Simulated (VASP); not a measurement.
# InBi (P-3m1) in VASP: single point with LDA

Aim: the single point of InBi with LDA.

Program: VASP 6.6.1. These are calculated values, not measurements. Logs are shortened: lines on timing, memory, paths and dates and some standing lists are left out, and cuts for length are marked.

## 1. The cell of the first run

The structure is trigonal, space group P-3m1 (No. 164). The conventional cell has a = 5.130 Å, b = 5.130 Å, c = 6.145 Å, α = 90.00°, β = 90.00°, γ = 120.00°. Within 4.0 Å of In (site symmetry 3m) lie 5 Bi at 3.02 to 3.11 Å and 3 In at 3.83 Å. Bi (site symmetry 3m) has 5 In at 3.02 to 3.11 Å and 3 Bi at 3.88 Å within 4.0 Å.

## 2. Single point, LDA (atoms displaced along a vibrational mode)

Input file INCAR:

```
SYSTEM = InBi
PREC = Accurate
ENCUT = 520
EDIFF = 1E-6
ISMEAR = 1
SIGMA = 0.15
LREAL = .FALSE.
LASPH = .TRUE.
NELM = 60
ALGO = Fast
ISIF = 2
LWAVE = .FALSE.
LCHARG = .FALSE.
GGA = CA
NBANDS = 36
```

Input file KPOINTS:

```
Automatic mesh
0
G
  10 10 6
  0 0 0
```

Input file POSCAR:

```
InBi
1.0
    5.1301852764     -0.0000029980      0.0000000000
   -2.5650900419      4.4428722745      0.0000000000
    0.0000000000      0.0000000000      6.1452766574
In Bi
2 2
Direct
    0.3333333333      0.6666666667      0.1979274868
    0.6666666667      0.3333333333      0.8020725132
    0.6666666667      0.3333333333      0.2959970895
    0.3333333333      0.6666666667      0.7040029105
```

Potentials or basis: VASP PAW LDA potentials, release 64 (In_d, Bi_d).

Started as:

```sh
$ cat potpaw_LDA.64/In_d/POTCAR potpaw_LDA.64/Bi_d/POTCAR > POTCAR
$ mpirun -np 1 vasp_std > vasp.out
```

OUTCAR:

```text
SYSTEM = InBi
   PREC = Accurate
   ENCUT = 520
   EDIFF = 1E-6
   ISMEAR = 1
   LREAL = .FALSE.
   LASPH = .TRUE.
   NELM = 60
   ISIF = 2
   GGA = CA

 ion  position               nearest neighbor table
   1  0.333  0.667  0.198-   3 3.02   3 3.02   3 3.02   4 3.04   4 3.11   2 3.83   2 3.83   2 3.83

   2  0.667  0.333  0.802-   4 3.02   4 3.02   4 3.02   3 3.04   3 3.11   1 3.83   1 3.83   1 3.83

   3  0.667  0.333  0.296-   1 3.02   1 3.02   1 3.02   2 3.04   2 3.11   4 3.88   4 3.88   4 3.88

   4  0.333  0.667  0.704-   2 3.02   2 3.02   2 3.02   1 3.04   1 3.11   3 3.88   3 3.88   3 3.88

  LATTYP: Found a hexagonal cell.
 ALAT       =     5.1301852764
 C/A-ratio  =     1.1978664174

  Lattice vectors:

 A1 = (   5.1301852764,  -0.0000029980,   0.0000000000)
 A2 = (  -2.5650900419,   4.4428722745,   0.0000000000)
 A3 = (   0.0000000000,   0.0000000000,   6.1452766574)

Analysis of symmetry for initial positions (statically):
=====================================================================
 Subroutine PRICEL returns:
 Original cell was already a primitive cell.

 Routine SETGRP: Setting up the symmetry group for a
 hexagonal supercell.

 Subroutine GETGRP returns: Found 12 space group operations
 (whereof 12 operations were pure point group operations)
 out of a pool of 24 trial point group operations.

The static configuration has the point symmetry D_3d.

Analysis of symmetry for dynamics (positions and initial velocities):
=====================================================================
 Subroutine PRICEL returns:
 Original cell was already a primitive cell.

 Routine SETGRP: Setting up the symmetry group for a
 hexagonal supercell.

 Subroutine GETGRP returns: Found 12 space group operations
 (whereof 12 operations were pure point group operations)
 out of a pool of 24 trial point group operations.

The dynamic configuration has the point symmetry D_3d.

 Subroutine INISYM returns: Found 12 space group operations
 (whereof 12 operations are pure point group operations),
 and found     1 'primitive' translations

----------------------------------------------------------------------------------------

                                     Primitive cell

  volume of cell :     140.0678

  direct lattice vectors                    reciprocal lattice vectors
     5.130185276 -0.000002998  0.000000000     0.194924800  0.112539734  0.000000000
    -2.565090042  4.442872274  0.000000000     0.000000132  0.225079695  0.000000000
     0.000000000  0.000000000  6.145276657     0.000000000  0.000000000  0.162726604

  length of vectors
     5.130185276  5.130185276  6.145276657     0.225079695  0.225079695  0.162726604

  position of ions in fractional coordinates (direct lattice)
     0.333333333  0.666666667  0.197927487
     0.666666667  0.333333333  0.802072513
     0.666666667  0.333333333  0.295997089
     0.333333333  0.666666667  0.704002911

  ion indices of the primitive-cell ions
   primitive index   ion index
                 1           1
                 2           2
                 3           3
                 4           4

----------------------------------------------------------------------------------------

 KPOINTS: Automatic mesh

Automatic generation of k-mesh.
 Grid dimensions read from file:
 generate k-points for:   10   10    6

 Generating k-lattice:

  Cartesian coordinates                     Fractional coordinates (reciprocal lattice)
     0.019492480  0.011253973  0.000000000     0.100000000  0.000000000  0.000000000
     0.000000013  0.022507970  0.000000000     0.000000000  0.100000000  0.000000000
     0.000000000  0.000000000  0.027121101     0.000000000  0.000000000  0.166666667

  Length of vectors
     0.022507970  0.022507970  0.027121101

  Shift w.r.t. Gamma in fractional coordinates (k-lattice)
     0.000000000  0.000000000  0.000000000

 Subroutine IBZKPT returns following result:
 ===========================================

 Found     72 irreducible k-points:

 Following reciprocal coordinates:
            Coordinates               Weight
  0.000000  0.000000  0.000000      1.000000
  0.100000  0.000000  0.000000      6.000000
  0.200000  0.000000  0.000000      6.000000
  0.300000 -0.000000  0.000000      6.000000
  0.400000 -0.000000  0.000000      6.000000
  0.500000  0.000000  0.000000      3.000000
[... 16 lines left out ...]
  0.000000  0.400000  0.166667      6.000000
  0.500000  0.000000  0.166667      6.000000
 [... further k-points ...]
   k-points           NKPTS =     72   k-points in BZ     NKDIM =     72   number of bands    NBANDS=     36
   number of dos      NEDOS =    301   number of ions     NIONS =      4
   total plane-waves  NPLWV =  76800
   dimension x,y,z NGX =    40 NGY =   40 NGZ =   48
   dimension x,y,z NGXF=    80 NGYF=   80 NGZF=   96
   ions per type =               2   2
   NGX,Y,Z   is equivalent  to a cutoff of  12.96, 12.96, 12.99 a.u.
   NGXF,Y,Z  is equivalent  to a cutoff of  25.92, 25.92, 25.97 a.u.
 SYSTEM =  InBi
   PREC   = accura    normal or accurate (medium, high low for compatibility)
   ISTART =      0    job   : 0-new  1-cont  2-samecut
   ICHARG =      2    charge: 1-file 2-atom 10-const
   ISPIN  =      1    spin polarized calculation?
   LNONCOLLINEAR =      F non collinear calculations
   LSORBIT =      F    spin-orbit coupling
   LASPH  =      T    aspherical Exc in radial PAW
   ENCUT  =  520.0 eV  38.22 Ry    6.18 a.u.   9.54  9.54 11.43*2*pi/ulx,y,z
   NELM   =     60;   NELMIN=  2; NELMDL= -5     # of ELM steps
   EDIFF  = 0.1E-05   stopping-criterion for ELM
   LREAL  =      F    real-space projection
   EDIFFG = 0.1E-04   stopping-criterion for IOM
   NSW    =      0    number of steps for IOM
   IBRION =     -1    ionic relax: 0-MD 1-quasi-New 2-CG
   NFREE  =      0    steps in history (QN), initial steepest desc. (CG)
   ISIF   =      2    stress and relaxation
   ISYM   =      2    0-nonsym 1-usesym 2-fastsym
   POTIM  = 0.5000    time-step for ionic-motion
   TEBEG  =    0.0;   TEEND  =   0.0 temperature during run
   PSTRESS=    0.0 pullay stress
   NELECT =      56.0000    total number of electrons
   NUPDOWN=      -1.0000    fix difference up-down
   EMIN   =  10.00;   EMAX   =-10.00  energy-range for DOS
   EFERMI =   0.00;   METHOD = LEGACY
   ISMEAR =     1;   SIGMA  =   0.15  broadening in eV -4-tet -1-fermi 0-gaus
   EFERMI_NEDOS =   21; number of points for ismear=-14 and -15
   IALGO  =     68    algorithm
   IMIX   =      4    mixing-type and parameters
     AMIX     =   0.40;   BMIX     =  1.00
     AMIX_MAG =   1.60;   BMIX_MAG =  1.00
  volume/ion in A,a.u.               =      35.02       236.31
  Fermi-wavevector in a.u.,A,eV,Ry     =   1.206030  2.279066 19.789788  1.454508
  Thomas-Fermi vector in A             =   2.341709
   LORBIT       =      0    0 simple, 1 ext, 2 COOP (PROOUT), +10 PAW based schemes
   GGA     = CA    functional components
   LHFCALC =     F    Hartree Fock is set to
   AEXX    =    0.0000 exact exchange contribution
   IVDW    =     0    specifies the selected vdW correction
   LEPSILON=     F    determine dielectric tensor
   LRPA    =     F    only Hartree local field effects (RPA)
 non-spin polarized calculation
 RMM-DIIS sequential band-by-band and
 Methfessel and Paxton  Order N= 1 SIGMA  =   0.15
  energy-cutoff  :      520.00
  volume of cell :      140.07
 maximum number of plane-waves:      3826
 NGX is ok and might be reduce to    40
   NGX = 19   NGY = 19   NGZ = 23

 number of electron      55.9999994 magnetization

 Free energy of the ion-electron system (eV)
  ---------------------------------------------------
  ext. energy  EPLUGINS =         0.00000000
  ---------------------------------------------------
  free energy    TOTEN  =       -14.85711984 eV

  energy without entropy =      -14.85827547  energy(sigma->0) =      -14.85750505

 E-fermi :   5.0455     XC(G=0):  -9.2808

 val. band max:        5.0322940756   @ k =   0.1000   0.0000   0.1667
 cond. band min:       5.0496313722   @ k =  -0.1000   0.3000   0.3333
 fundamental gap:      0.0173372966
 Fermi energy:         5.0455023689

 k-point     1 :       0.0000    0.0000    0.0000
  band No.  band energies     occupation
      1     -17.4637      2.00000
      2     -17.4468      2.00000
      3     -17.4253      2.00000
      4     -17.4253      2.00000
      5     -17.4097      2.00000
      6     -17.4097      2.00000
[... 28 lines left out ...]
     35       9.4608      0.00000
     36      11.4950      0.00000

 k-point     2 :       0.1000    0.0000    0.0000
  band No.  band energies     occupation
      1     -17.4633      2.00000
      2     -17.4471      2.00000
      3     -17.4256      2.00000
      4     -17.4248      2.00000
      5     -17.4096      2.00000
      6     -17.4091      2.00000
[... 28 lines left out ...]
     35       9.9240      0.00000
     36      11.4263      0.00000

 k-point     3 :       0.2000    0.0000    0.0000
  band No.  band energies     occupation
      1     -17.4621      2.00000
      2     -17.4480      2.00000
      3     -17.4262      2.00000
      4     -17.4233      2.00000
      5     -17.4090      2.00000
      6     -17.4075      2.00000
[... 28 lines left out ...]
     35      10.7783      0.00000
     36      11.2425      0.00000
[... 742 lines left out ...]
 k-point    23 :       0.0000    0.4000    0.1667
  band No.  band energies     occupation
      1     -17.4574      2.00000
      2     -17.4495      2.00000
      3     -17.4261      2.00000
      4     -17.4199      2.00000
      5     -17.4057      2.00000
      6     -17.4042      2.00000
[... 28 lines left out ...]
     35      10.8797      0.00000
     36      11.6659      0.00000

 k-point    24 :       0.5000    0.0000    0.1667
  band No.  band energies     occupation
      1     -17.4564      2.00000
      2     -17.4504      2.00000
      3     -17.4263      2.00000
      4     -17.4192      2.00000
      5     -17.4051      2.00000
      6     -17.4034      2.00000
[... 28 lines left out ...]
     35      10.9882      0.00000
     36      11.3026      0.00000

 [... further k-points ...]

------------------------ aborting loop because EDIFF is reached ----------------------------------------

  FORCE on cell =-STRESS in cart. coord.  units (eV):
  Direction    XX          YY          ZZ          XY          YZ          ZX
  --------------------------------------------------------------------------------------
  -------------------------------------------------------------------------------------
  Total       -1.0928279     -1.0928279      1.1003555      0.0000000      0.0000000      0.0000000
  in kB      -12.5004083    -12.5004083     12.5865134      0.0000000      0.0000000      0.0000000
  external PRESSURE =      -4.1381011 kB  Pullay stress =       0.0000000 kB

 VOLUME and BASIS-vectors are now :
 -----------------------------------------------------------------------------
  energy-cutoff  :      520.00
  volume of cell :      140.07
      direct lattice vectors                 reciprocal lattice vectors
     5.130185276 -0.000002998  0.000000000     0.194924800  0.112539734  0.000000000
    -2.565090042  4.442872274  0.000000000     0.000000132  0.225079695  0.000000000
     0.000000000  0.000000000  6.145276657     0.000000000  0.000000000  0.162726604

 POSITION                                       TOTAL-FORCE (eV/Angst)
 -----------------------------------------------------------------------------------
      0.00000      2.96191      1.21632         0.000000     -0.000000      0.097694
      2.56509      1.48096      4.92896        -0.000000     -0.000000     -0.097694
      2.56509      1.48096      1.81898        -0.000000      0.000000     -0.066461
      0.00000      2.96191      4.32629         0.000000     -0.000000      0.066461
 -----------------------------------------------------------------------------------
    total drift:                                0.000000     -0.000000      0.000000

  FREE ENERGIE OF THE ION-ELECTRON SYSTEM (eV)
  ---------------------------------------------------
  free  energy   TOTEN  =       -14.8571198448 eV

  energy  without entropy=      -14.8582754673  energy(sigma->0) =      -14.85750505
```

It took 3.2 min on 1 thread of Intel Xeon 6975P-C (Granite Rapids), shared host; peak memory 0.42 GiB.

Results:

```
Free energy            : -14.8571 eV
Pressure               : -0.4 GPa
Largest force          : 0.098 eV/Å
Band gap on the k mesh : zero (bands 28 and 29 overlap by 1.40 eV)
```

Forces in eV/Å, atoms in the order of the input:
```
In   0.000  0.000  0.098
In   0.000  0.000 -0.098
Bi   0.000  0.000 -0.066
Bi   0.000  0.000  0.066
```

Caveat: the cell differs from its parent crystal (atoms displaced along a vibrational mode); spin-orbit coupling is left out, which moves the levels of the heavy elements.
